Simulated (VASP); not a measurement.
# CuTe (Pmmn) in VASP: electric field gradients with PBEsol

Aim: the electric field gradients of CuTe with PBEsol.

All numbers are computed with VASP 6.6.1; they aren't measurements. Logs are shortened: lines on timing, memory, paths and dates and some standing lists are left out, and cuts for length are marked.

## 1. The cell of the first run

Symmetry: Pmmn, No. 59, orthorhombic system. The conventional cell has a = 3.177 Å, b = 3.966 Å, c = 6.982 Å, α = 90.00°, β = 90.00°, γ = 90.00°. Within 3.4 Å of Cu (site symmetry mm2) lie 4 Te at 2.58 to 2.69 Å and 6 Cu at 2.59 to 3.18 Å. Te (site symmetry mm2) has 4 Cu at 2.58 to 2.69 Å and 2 Te at 3.18 Å within 3.4 Å.

## 2. Electric field gradients, PBEsol

The input, INCAR:

```
ALGO = Normal
EDIFF = 1E-8
ENCUT = 520
GGA = PS
ISIF = 2
ISMEAR = -1
LASPH = T
LCHARG = F
LEFG = T
LREAL = F
LWAVE = F
NBANDS = 25
NELM = 60
PREC = Accurate
SIGMA = 0.05
```

The input, KPOINTS:

```
k-points
0
Gamma
  11 9 5
```

The input, POSCAR:

```
CuTe
1.0
    3.1768817061      0.0000000000      0.0000000000
    0.0000000000      3.9662465064      0.0000000000
    0.0000000000      0.0000000000      6.9824744953
Cu Te
2 2
Direct
    0.0000000000      0.5000000000      0.4623443182
    0.5000000000      0.0000000000      0.5376556818
    0.0000000000      0.0000000000      0.2260916304
    0.5000000000      0.5000000000      0.7739083696
```

Potentials or basis: VASP PAW PBE potentials, release 64 (Cu, Te).

The run is started by

```bash
$ cat potpaw_PBE.64/Cu/POTCAR potpaw_PBE.64/Te/POTCAR > POTCAR
$ mpirun -np 1 vasp_std > vasp.out
```

OUTCAR:

```text
EDIFF = 1E-8
   ENCUT = 520
   GGA = PS
   ISIF = 2
   ISMEAR = -1
   LASPH = T
   LREAL = F
   NELM = 60
   PREC = Accurate

 ion  position               nearest neighbor table
   1  0.000  0.500  0.462-   3 2.58   3 2.58   2 2.59   2 2.59   2 2.59   2 2.59   4 2.69   4 2.69

   2  0.500  0.000  0.538-   4 2.58   4 2.58   1 2.59   1 2.59   1 2.59   1 2.59   3 2.69   3 2.69

   3  0.000  0.000  0.226-   1 2.58   1 2.58   2 2.69   2 2.69
   4  0.500  0.500  0.774-   2 2.58   2 2.58   1 2.69   1 2.69

  LATTYP: Found a simple orthorhombic cell.
 ALAT       =     3.1768817061
 B/A-ratio  =     1.2484715747
 C/A-ratio  =     2.1979019495

  Lattice vectors:

 A1 = (   3.1768817061,   0.0000000000,   0.0000000000)
 A2 = (   0.0000000000,   3.9662465064,   0.0000000000)
 A3 = (   0.0000000000,   0.0000000000,   6.9824744953)

Analysis of symmetry for initial positions (statically):
=====================================================================
 Subroutine PRICEL returns:
 Original cell was already a primitive cell.

 Routine SETGRP: Setting up the symmetry group for a
 simple orthorhombic supercell.

 Subroutine GETGRP returns: Found  8 space group operations
 (whereof  4 operations were pure point group operations)
 out of a pool of  8 trial point group operations.

The static configuration has the point symmetry C_2v.
 The point group associated with its full space group is D_2h.

Analysis of symmetry for dynamics (positions and initial velocities):
=====================================================================
 Subroutine PRICEL returns:
 Original cell was already a primitive cell.

 Routine SETGRP: Setting up the symmetry group for a
 simple orthorhombic supercell.

 Subroutine GETGRP returns: Found  8 space group operations
 (whereof  4 operations were pure point group operations)
 out of a pool of  8 trial point group operations.

The dynamic configuration has the point symmetry C_2v.
 The point group associated with its full space group is D_2h.

 Subroutine INISYM returns: Found  8 space group operations
 (whereof  4 operations are pure point group operations),
 and found     1 'primitive' translations

----------------------------------------------------------------------------------------
[... 139 lines left out ...]
  ext. energy  EPLUGINS =         0.00000000
  ---------------------------------------------------
  free energy    TOTEN  =       -15.89353309 eV

  energy without entropy =      -15.88294795  energy(sigma->0) =      -15.88824052

 E-fermi :   6.6616     XC(G=0): -10.3350

 val. band max:        6.6592650138   @ k =   0.1818   0.4444   0.0000
 cond. band min:       6.6831459342   @ k =   0.2727   0.1111   0.4000
 fundamental gap:      0.0238809204
 Fermi energy:         6.6615584116

 k-point     1 :       0.0000    0.0000    0.0000
  band No.  band energies     occupation
      1      -6.6422      2.00000
      2      -5.5917      2.00000
      3      -0.1440      2.00000
      4       2.1883      2.00000
      5       2.3302      2.00000
      6       2.9948      2.00000
[... 661 lines left out ...]
     24      14.0914      0.00000
     25      15.5271      0.00000

 [... further k-points ...]
[... 5 lines left out ...]
  --------------------------------------------------------------------------------------
  -------------------------------------------------------------------------------------
  Total        0.0472830      0.1439764      0.1520237      0.0000000      0.0000000      0.0000000
  in kB        0.8610449      2.6218732      2.7684196      0.0000000      0.0000000      0.0000000
  external PRESSURE =       2.0837792 kB  Pullay stress =       0.0000000 kB

 VOLUME and BASIS-vectors are now :
 -----------------------------------------------------------------------------
  energy-cutoff  :      520.00
  volume of cell :       87.98
      direct lattice vectors                 reciprocal lattice vectors
     3.176881706  0.000000000  0.000000000     0.314774075  0.000000000  0.000000000
     0.000000000  3.966246506  0.000000000     0.000000000  0.252127546  0.000000000
     0.000000000  0.000000000  6.982474495     0.000000000  0.000000000  0.143215704

 POSITION                                       TOTAL-FORCE (eV/Angst)
 -----------------------------------------------------------------------------------
      0.00000      1.98312      3.22831         0.000000      0.000000     -0.003446
      1.58844      0.00000      3.75417         0.000000      0.000000      0.003446
      0.00000      0.00000      1.57868         0.000000      0.000000     -0.043097
      1.58844      1.98312      5.40380         0.000000      0.000000      0.043097
 -----------------------------------------------------------------------------------
    total drift:                                0.000000      0.000000     -0.000000

  FREE ENERGIE OF THE ION-ELECTRON SYSTEM (eV)
  ---------------------------------------------------
  free  energy   TOTEN  =       -15.8935330876 eV

  energy  without entropy=      -15.8829479530  energy(sigma->0) =      -15.88824052

 Electric field gradients (V/A^2)
---------------------------------------------------------------------
 ion       V_xx      V_yy      V_zz      V_xy      V_xz      V_yz
---------------------------------------------------------------------
   1      11.605   -22.534    10.928    -0.000     0.000    -0.000
   2      11.605   -22.534    10.928    -0.000    -0.000     0.000
   3     301.671  -169.438  -132.233     0.000     0.000     0.000
   4     301.671  -169.438  -132.233     0.000     0.000     0.000
---------------------------------------------------------------------

 Electric field gradients after diagonalization (V/A^2)
 (convention: |V_zz| > |V_xx| > |V_yy|)
----------------------------------------------------------------------
 ion       V_xx      V_yy      V_zz     asymmetry (V_yy - V_xx)/ V_zz
----------------------------------------------------------------------
   1      11.605    10.928   -22.534       0.030
   2      11.605    10.928   -22.534       0.030
   3    -169.438  -132.233   301.671       0.123
   4    -169.438  -132.233   301.671       0.123
----------------------------------------------------------------------

           NMR quadrupolar parameters

 Cq : quadrupolar parameter    Cq=e*Q*V_zz/h
 eta: asymmetry parameters     (V_yy - V_xx)/ V_zz
 Q  : nuclear electric quadrupole moment in mb (millibarn)
----------------------------------------------------------------------
 ion       Cq(MHz)       eta       Q (mb)
----------------------------------------------------------------------
   1      -0.054       0.030       1.000
   2      -0.054       0.030       1.000
   3       0.729       0.123       1.000
   4       0.729       0.123       1.000
----------------------------------------------------------------------
```

OSZICAR:

```text
N       E                     dE             d eps       ncg     rms          rms(c)
DAV:   1     0.235043494026E+03    0.23504E+03   -0.14189E+04  4500   0.156E+03
DAV:   2     0.836421899395E+00   -0.23421E+03   -0.22175E+03  4505   0.309E+02
DAV:   3    -0.171772282118E+02   -0.18014E+02   -0.17299E+02  5872   0.109E+02
DAV:   4    -0.178716833817E+02   -0.69446E+00   -0.69217E+00  6090   0.186E+01
[... 11 lines left out ...]
DAV:  16    -0.158935352545E+02    0.31285E-05   -0.26617E-06  6116   0.951E-03    0.872E-02
DAV:  17    -0.158935336294E+02    0.16251E-05   -0.12569E-06  6765   0.122E-02    0.555E-02
DAV:  18    -0.158935330777E+02    0.55169E-06   -0.11983E-06  4741   0.447E-03    0.169E-02
DAV:  19    -0.158935330862E+02   -0.85083E-08   -0.22573E-07  7105   0.439E-03    0.605E-03
DAV:  20    -0.158935330876E+02   -0.14147E-08   -0.62546E-09  3292   0.223E-03
   1 F= -.15893533E+02 E0= -.15888241E+02  d E =-.105851E-01
```

Wall time 5.5 min (1 thread of Intel Xeon 8259CL, shared host); peak memory 0.31 GiB.

Results:

```
Free energy                             : -15.8935 eV
Pressure                                : 0.2 GPa
Largest force                           : 0.043 eV/Å
Band gap on the k mesh                  : zero (bands 17 and 18 overlap by 4.23 eV)
Largest electric field gradient by atom : Cu -22.5; Te +301.7 V/Å²
```

Forces in eV/Å, atoms in the order of the input:
```
Cu   0.000  0.000 -0.003
Cu   0.000  0.000  0.003
Te   0.000  0.000 -0.043
Te   0.000  0.000  0.043
```

Electric field gradients, principal values (V/Å²):
| atom | least | middle | greatest (by size) |
| --- | --- | --- | --- |
| 1 Cu | 10.928 | 11.605 | -22.534 |
| 2 Cu | 10.928 | 11.605 | -22.534 |
| 3 Te | -132.233 | -169.438 | 301.671 |
| 4 Te | -132.233 | -169.438 | 301.671 |

Caveat: without QUAD_EFG the Cq values of the log hold for a quadrupole moment of 1 mb, not for the nuclei; the PAW data sets were made with another functional, which shifts forces and pressure a little; spin-orbit coupling is left out, which moves the levels of the heavy elements; this functional lacks dispersion, which binds the layers, so the pressure and a relaxed spacing across them are unreliable.
